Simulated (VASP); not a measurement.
BaSrO$_{2}$ (space group P4/mmm): computed properties

These are LDA (Ceperley-Alder, Perdew-Zunger), VASP's LDA PAW potentials (set 64) (plane waves; VASP 6.6.1) values and carry that method's errors.

- space group = P4/mmm (123)
- cell = a = b = 3.752 Å, c = 5.302 Å, α = β = γ = 90.00°
- volume per atom = 18.66 Å³/atom
- band gap (over mesh and band path) = 1.86 eV
- smallest direct gap (over mesh and band path) = 1.88 eV
- Hill bulk modulus = 91.9 GPa
- Hill shear modulus = 508 kbar
- Poisson's ratio = 0.267
- band-edge character = indirect, M to Γ
- density = 5.72 g/cm³
- optical Γ-point spectrum = 100i, 22 (×2), 104 (×2), 170, 238 (×2), 300 cm⁻¹
- C11 = 157 GPa
- C12 = 70.5 GPa
- C13 = 48.5 GPa
- C33 = 179 GPa
- C44 = 43.4 GPa
- C66 = 63.8 GPa

```
CELL_PARAMETERS angstrom
      3.75208     0.00000     0.00000
      0.00000     3.75208     0.00000
      0.00000     0.00000     5.30233
ATOMIC_POSITIONS crystal
  Ba 0.50000 0.50000 0.50000
  Sr 0.00000 0.00000 0.00000
  O  0.50000 0.50000 0.00000
  O  0.00000 0.00000 0.50000
```

Unless said otherwise, spin-orbit coupling is left out, though it shifts the bands of the heavy elements here.

The structure comes from a computed database's BaSrO2 entry (P4/mmm); how it stands against other phases isn't given here. It was relaxed first, which changed the volume by -7 %. Symmetry was kept, and the imaginary Γ-point mode (100i cm⁻¹) shows that the result is a saddle point at this level: a distortion that lowers the symmetry would lower the energy. All values above are for the undistorted structure.
